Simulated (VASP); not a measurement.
# PF₃: constrained molecular dynamics

PF₃, molecule in box, 4 atoms in the cell. PBE, constrained or biased molecular dynamics; PAW potentials F, P (PBE set).

Held coordinates: R 4 2.

## Input

INCAR:
```
PREC     = Normal         # precision mode
EDIFF    = 1E-5           # SCF threshold, eV
LREAL    = False          # projectors in reciprocal space
ALGO     = Normal         # electronic algorithm
NELMIN   = 4            
ISYM     = 0            
LWAVE    = False          # write WAVECAR
LCHARG   = False          # write CHGCAR
IBRION   = 0              # ionic algorithm
ISIF     = 2              # what is computed and relaxed
TEBEG    = 300          
POTIM    = 1.0            # step
RANDOM_SEED= 114363 0 0   
ENCUT    = 400            # plane-wave cutoff, eV
ISMEAR   = 0              # smearing method
SIGMA    = 0.02           # smearing width, eV
MDALGO   = 2            
SMASS    = 0            
LBLUEOUT = True         
NSW      = 40             # ionic steps
```

KPOINTS:
```
k-points
0
Gamma
  1 1 1
```

ICONST:
```
R 4 2 0
R 4 3 7
A 2 4 3 7
M 4 2 3 7
P 4 2 4 3 7
W 4 2 1.89 9 14 7
cX 4 7
X 2 7
```

POSCAR:
```
PF3
1.0
    8.0000000000      0.0000000000      0.0000000000
    0.0000000000      8.0000000000      0.0000000000
    0.0000000000      0.0000000000      8.0000000000
F P
3 1
Direct
    0.6185187500      0.3953062500      0.6002812500
    0.3814812500      0.3911437500      0.4238562500
    0.5798437500      0.6088562500      0.3997187500
    0.4770312500      0.5175312500      0.5400062400
```

Commands:
```
cat potpaw_PBE.64/F/POTCAR potpaw_PBE.64/P/POTCAR > POTCAR
mpirun -np 1 vasp_gam > vasp.out
```

## Result

- Mean force dA/dxi (eV per unit): -0.66

The thermostat is set to 300 K; after its first fifth the run averages 341 K.

The constraints are off by 4.9e-06 at most, with SHAKETOL = 1e-05.

ICONST:
```
R 4 2 0
R 4 3 7
A 2 4 3 7
M 4 2 3 7
P 4 2 4 3 7
W 4 2 1.89 9 14 7
cX 4 7
X 2 7
```

REPORT:
```
MDALGO =   2
               SCALING =       0
                 CNEXP =     9.000   14.000
           EQUI_REGIME =      0
          SHAKEMAXITER =      1000
              SHAKETOL =   0.100000E-04
          SHAKETOLSOFT =   0.100000E-04
              SHAKESCA =    2.00000000
           RANDOM_SEED =            114363                0                0

   original number of atomic DOF:          9
   number of independent constraints:      1
   number of active DOF:                   8

========================================
         MD step No.       1
========================================

  Atomic velocities initialized by STEP_tb

  >Monit_coord
   mc> R          1.57157
   mc> A          1.70259
   mc> M          1.03570
   mc> P          1.00004
   mc> W          0.87611
   mc> cX         3.81625
   mc> X          0.38148

  SHAKE converged in    9 steps

  >Const_coord
   cc> R    1.57164   1.57163 -0.468712E-05

  >Blue_moon
        lambda        |z|^(-1/2)    GkT           |z|^(-1/2)*(lambda+GkT)
   b_m>  0.145869E+01  0.343154E+01  0.513693E-14  0.500557E+01

  >Energies
                    E_tot             E_pot             E_kin               EPS                ES
[... 57 lines left out ...]
   mc> M          1.00752
   mc> P          1.01236
   mc> W          0.87611
   mc> cX         3.86686
   mc> X          0.37118

  SHAKE converged in    9 steps

  >Const_coord
   cc> R    1.57164   1.57164  0.265471E-05

  >Blue_moon
        lambda        |z|^(-1/2)    GkT           |z|^(-1/2)*(lambda+GkT)
   b_m> -0.826190E+00  0.343154E+01  0.189717E-13 -0.283511E+01

  >Energies
                    E_tot             E_pot             E_kin               EPS                ES
   e_b>   -0.20067534E+02   -0.20148214E+02    0.13975265E+00    0.13858255E-01   -0.72369569E-01

  >Temperature
               T_sim     T_inst
   tmprt>    300.000    405.438

  >Thermostat:
           s(n+1) sdot(n+1)      s(n)   sdot(n)        Qs
   s_b>  -0.30960   0.04230  -0.34992   0.03834   0.00284

           RANDOM_SEED =            114363               24                0
```

Limits: the run is only 0.04 ps long, so its averages are rough.

VASP 6.6.1 took 102 s on 1 core (Intel Xeon Platinum 8259CL @ 2.50GHz (Skylake/Cascade Lake)), a shared host.
